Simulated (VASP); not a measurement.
Method: PBE GGA, VASP's PBE PAW potentials (set 64) (plane waves; VASP).

Input for VASP

**POSCAR**
```
GaN
1.0
  0.0000000000   2.2750713721   2.2750713721
  2.2750713721   0.0000000000   2.2750713721
  2.2750713721   2.2750713721   0.0000000000
Ga N
1 1
Cart
  0.0000000000   0.0000000000   0.0000000000
  1.1375356861   1.1375356861   1.1375356861
```

**INCAR**
```
ALGO = Normal
EDIFF = 1E-6
EDIFFG = -0.01
ENCUT = 520
GGA = PE
IBRION = 2
ISIF = 3
ISMEAR = 0
LASPH = .TRUE.
LCHARG = .FALSE.
LMAXMIX = 4
LREAL = .FALSE.
LWAVE = .FALSE.
NELM = 100
NSW = 60
PREC = Accurate
SIGMA = 0.05
SYSTEM = GaN
```

### KPOINTS
```
Regular mesh
0
gamma
 9 9 9
```

POTCAR, in this order: Ga_d N (PBE.64 set). Program: vasp_std.

The run wrote:

### OSZICAR
```
       N       E                     dE             d eps       ncg     rms          rms(c)
DAV:   1     0.864266858873E+02    0.86427E+02   -0.99093E+03   982   0.244E+03
DAV:   2    -0.708813435731E+01   -0.93515E+02   -0.88494E+02  1035   0.349E+02
DAV:   3    -0.139935932019E+02   -0.69055E+01   -0.68624E+01  1050   0.865E+01
DAV:   4    -0.141079210373E+02   -0.11433E+00   -0.11424E+00  1097   0.121E+01
DAV:   5    -0.141095612038E+02   -0.16402E-02   -0.16401E-02  1013   0.118E+00    0.762E+00
DAV:   6    -0.121533185335E+02    0.19562E+01   -0.60267E+00  1385   0.477E+01    0.268E+00
DAV:   7    -0.121621952545E+02   -0.88767E-02   -0.34152E-01   915   0.817E+00    0.177E+00
DAV:   8    -0.121587941885E+02    0.34011E-02   -0.76192E-02  1038   0.436E+00    0.848E-01
DAV:   9    -0.121531437426E+02    0.56504E-02   -0.22006E-02  1372   0.363E+00    0.207E-01
DAV:  10    -0.121535344460E+02   -0.39070E-03   -0.17999E-03  1045   0.670E-01    0.900E-02
DAV:  11    -0.121534444705E+02    0.89976E-04   -0.35202E-04  1380   0.360E-01    0.100E-02
DAV:  12    -0.121534504359E+02   -0.59654E-05   -0.32821E-05   960   0.766E-02    0.845E-03
DAV:  13    -0.121534502201E+02    0.21579E-06   -0.16920E-06   901   0.126E-02
   1 F= -.12153450E+02 E0= -.12153450E+02  d E =-.121535E+02
```

OUTCAR:
```
------------------------ aborting loop because EDIFF is reached ----------------------------------------
  FORCE on cell =-STRESS in cart. coord.  units (eV):
  Direction    XX          YY          ZZ          XY          YZ          ZX
  --------------------------------------------------------------------------------------
  Total       -0.0158830     -0.0158830     -0.0158830      0.0000000      0.0000000      0.0000000
  in kB       -1.0805099     -1.0805099     -1.0805099      0.0000000      0.0000000      0.0000000
  external PRESSURE =      -1.0805099 kB  Pullay stress =       0.0000000 kB
  volume of cell :       23.55
      direct lattice vectors                 reciprocal lattice vectors
     0.000000000  2.275071372  2.275071372    -0.219773325  0.219773325  0.219773325
     2.275071372  0.000000000  2.275071372     0.219773325 -0.219773325  0.219773325
     2.275071372  2.275071372  0.000000000     0.219773325  0.219773325 -0.219773325
  FREE ENERGIE OF THE ION-ELECTRON SYSTEM (eV)
  ---------------------------------------------------
  free  energy   TOTEN  =       -12.1534502201 eV

  energy  without entropy=      -12.1534502201  energy(sigma->0) =      -12.15345022

 reached required accuracy - stopping structural energy minimisation
```
(Selected blocks of OUTCAR.)

The compound is GaN in the zinc blende structure, a metastable form; wurtzite is the usual one. It was relaxed first. The start is the result of an earlier pass.
